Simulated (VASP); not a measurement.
VASP input:

**POSCAR**
```
BN
1
    1.2770400000    -2.2118990000     0.0000000000
    1.2770400000     2.2118990000     0.0000000000
    0.0000000000     0.0000000000     6.7932000000
B N
2 3
Direct
  0.3333330000   0.6666670000   0.2500000000
  0.6666670000   0.3333330000   0.7500000000
  0.6666670000   0.3333330000   0.2500000000
  0.3333330000   0.6666670000   0.7500000000
  0.3533330000   0.6866670000   0.7700000000
```

**INCAR**
```
SYSTEM = BN
PREC = Accurate
ENCUT = 520
EDIFF = 1E-6
NELM = 40
ALGO = Normal
LREAL = .FALSE.
LASPH = .TRUE.
ISMEAR = 0
SIGMA = 0.05
GGA = PE
LWAVE = .FALSE.
LCHARG = .FALSE.
ISIF = 2
```

File KPOINTS:
```
Automatic mesh
0
Gamma
8 8 3
0 0 0
```

POTCAR, in this order: B N (PBE.64 set). Program: vasp_std.

Does this input run properly? What does VASP do?

There is a fault: one atom is typed twice, on or next to the same site. The run ends without an error.

standard output:
```
 POSCAR found type information on POSCAR B N
 POSCAR found :  2 types and       5 ions
 Reading from existing POTCAR
 Reading from existing POTCAR
 LDA part: xc-table for (Slater+PW92), standard interpolation

 -----------------------------------------------------------------------------
|                                                                             |
|           W    W    AA    RRRRR   N    N  II  N    N   GGGG   !!!           |
|           W    W   A  A   R    R  NN   N  II  NN   N  G    G  !!!           |
|           W    W  A    A  R    R  N N  N  II  N N  N  G       !!!           |
|           W WW W  AAAAAA  RRRRR   N  N N  II  N  N N  G  GGG   !            |
|           WW  WW  A    A  R   R   N   NN  II  N   NN  G    G                |
|           W    W  A    A  R    R  N    N  II  N    N   GGGG   !!!           |
|                                                                             |
|     The distance between some ions is very small. Please check the          |
|     nearest-neighbor list in the OUTCAR file.                               |
|     I HOPE YOU KNOW WHAT YOU ARE DOING!                                     |
|                                                                             |
 -----------------------------------------------------------------------------

 POSCAR, INCAR and KPOINTS ok, starting setup
 WAVECAR not read
 entering main loop
       N       E                     dE             d eps       ncg     rms          rms(c)
DAV:   1     0.186330973913E+04    0.18633E+04   -0.14618E+04  3528   0.141E+03
DAV:   2     0.174710221083E+04   -0.11621E+03   -0.11474E+03  3530   0.403E+02
DAV:   3     0.174322733188E+04   -0.38749E+01   -0.38407E+01  3608   0.644E+01
DAV:   4     0.174317929357E+04   -0.48038E-01   -0.48023E-01  3572   0.670E+00
DAV:   5     0.174317819221E+04   -0.11014E-02   -0.11013E-02  3704   0.881E-01    0.123E+02
DAV:   6     0.176216139672E+04    0.18983E+02   -0.17384E+01  3122   0.476E+01    0.666E+01
DAV:   7     0.176730044556E+04    0.51390E+01   -0.18293E+01  3452   0.464E+01    0.377E+00
DAV:   8     0.176741212589E+04    0.11168E+00   -0.10036E+00  3434   0.114E+01    0.211E+00
DAV:   9     0.176743613774E+04    0.24012E-01   -0.13388E-01  3752   0.342E+00    0.513E-01
DAV:  10     0.176743578653E+04   -0.35121E-03   -0.69876E-03  3602   0.826E-01    0.152E-01
DAV:  11     0.176743581691E+04    0.30378E-04   -0.40760E-04  3800   0.191E-01    0.685E-02
DAV:  12     0.176743582982E+04    0.12913E-04   -0.19626E-04  3824   0.151E-01    0.421E-02
DAV:  13     0.176743583091E+04    0.10878E-05   -0.26689E-05  3656   0.526E-02    0.862E-03
DAV:  14     0.176743583048E+04   -0.42819E-06   -0.37047E-06  3554   0.155E-02
   1 F= 0.17674358E+04 E0= 0.17674370E+04  d E =-.242103E-02
```

### OUTCAR
```
------------------------ aborting loop because EDIFF is reached ----------------------------------------
  FORCE on cell =-STRESS in cart. coord.  units (eV):
  Direction    XX          YY          ZZ          XY          YZ          ZX
  --------------------------------------------------------------------------------------
  Total      351.1469561     48.7845058   2141.0647091      0.7578152     -0.0196421    805.1110488
  in kB    14659.7073619   2036.6589145  89385.3172697     31.6373207     -0.8200189  33611.8316432
  external PRESSURE =   35360.5611820 kB  Pullay stress =       0.0000000 kB
  volume of cell :       38.38
      direct lattice vectors                 reciprocal lattice vectors
     1.277040000 -2.211899000  0.000000000     0.391530414 -0.226050104  0.000000000
     1.277040000  2.211899000  0.000000000     0.391530414  0.226050104  0.000000000
     0.000000000  0.000000000  6.793200000     0.000000000  0.000000000  0.147206030
 POSITION                                       TOTAL-FORCE (eV/Angst)
 -----------------------------------------------------------------------------------
      1.27704      0.73730      1.69830        -0.000835     -0.000062      0.132652
      1.27704     -0.73730      5.09490        -0.153730      0.063272     -2.363634
      1.27704     -0.73730      1.69830        -0.007340     -0.000088     -0.078346
      1.27704      0.73730      5.09490     -5923.434601      0.078166 -15759.558912
      1.32812      0.73730      5.23076      5923.596506     -0.141288  15761.868239
 -----------------------------------------------------------------------------------
    total drift:                                0.000536      0.000276     -0.001433
  FREE ENERGIE OF THE ION-ELECTRON SYSTEM (eV)
  ---------------------------------------------------
  free  energy   TOTEN  =      1767.4358304823 eV

  energy  without entropy=     1767.4382515153  energy(sigma->0) =     1767.43704100
```
(Selected blocks of OUTCAR.)

To mend it, correct POSCAR.
**POSCAR**
```
BN
1
    1.2770400000    -2.2118990000     0.0000000000
    1.2770400000     2.2118990000     0.0000000000
    0.0000000000     0.0000000000     6.7932000000
B N
2 2
Direct
  0.3333330000   0.6666670000   0.2500000000
  0.6666670000   0.3333330000   0.7500000000
  0.6666670000   0.3333330000   0.2500000000
  0.3333330000   0.6666670000   0.7500000000
```
The mended run (PBE GGA, plane waves, VASP's PBE PAW potentials (set 64)) converges, and its OSZICAR ends with
```
   1 F= -.35107644E+02 E0= -.35107644E+02  d E =-.255816E-13
```

The electron count is odd and the run is not spin-polarised, which forces a metal.
